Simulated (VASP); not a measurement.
An input for the unnamed code (written as the equivalent of a VASP run, and not itself run):

Unnamed-code input:
```yaml
crystal:
  lattice:
    - [1.5050000, -2.6067360, 0.0000000]
    - [1.5050000, 2.6067360, 0.0000000]
    - [0.0000000, 0.0000000, 3.2600000]
  atoms:
    - { symbol: Al, position: [0.0000000, 0.0000000, 0.0000000] }
    - { symbol: B, position: [0.3333330, 0.6666670, 0.5000000] }
    - { symbol: B, position: [0.6666670, 0.3333330, 0.5000000] }
kpoints:
  mp_grid: { grid: [13, 13, 10] }
hamiltonian:
  xc: pbesol
  pseudopotentials: { kind: paw }
scf:
  occupations: { method: methfessel_paxton, width: 0.1 }
  max_iter: 100
relax:
  max_steps: 60
  f_tol: 0.01
  cell: {}
output: { forces: true, stress: true, eigenvalues: true }
```

Task: Translate this input to VASP (INCAR, KPOINTS, POSCAR, choice of POTCAR).

Result: Several could match; the one computed here: 
KPOINTS:
```
Automatic mesh
0
Gamma
13 13 10
0 0 0
```

### INCAR
```
! general
SYSTEM=AlB2
PREC  =Accurate
ENCUT =520
LREAL =.False.
LASPH =.True.

! electronic loop
EDIFF =1E-6
NELM  =100
ALGO  =Normal

! smearing
ISMEAR=1
SIGMA =0.1

! functional
GGA   =PS

! ions
IBRION=2
NSW   =60
ISIF  =3
EDIFFG=-0.01

! output
LWAVE =.False.
LCHARG=.False.
```

### POSCAR
```
AlB2
1
    1.5050000000    -2.6067360000     0.0000000000
    1.5050000000     2.6067360000     0.0000000000
    0.0000000000     0.0000000000     3.2600000000
Al B
1 2
Direct
  0.0000000000   0.0000000000   0.0000000000
  0.3333330000   0.6666670000   0.5000000000
  0.6666670000   0.3333330000   0.5000000000
```

POTCAR, in this order: Al B (PBE.64 set). Program: vasp_std.

Limits of the translation: each code has its own PAW files, so the cut-off isn't converted (ENCUT is set for VASP's; basis.ecutwfc is left out, and the unnamed code then takes the one that its files recommend); the unnamed code stops its SCF on the density residual and VASP on the energy change (EDIFF).

The compound is AlB2 in the AlB2 type structure. This run relaxes it. Symmetry was kept, so distortions that lower it aren't found.
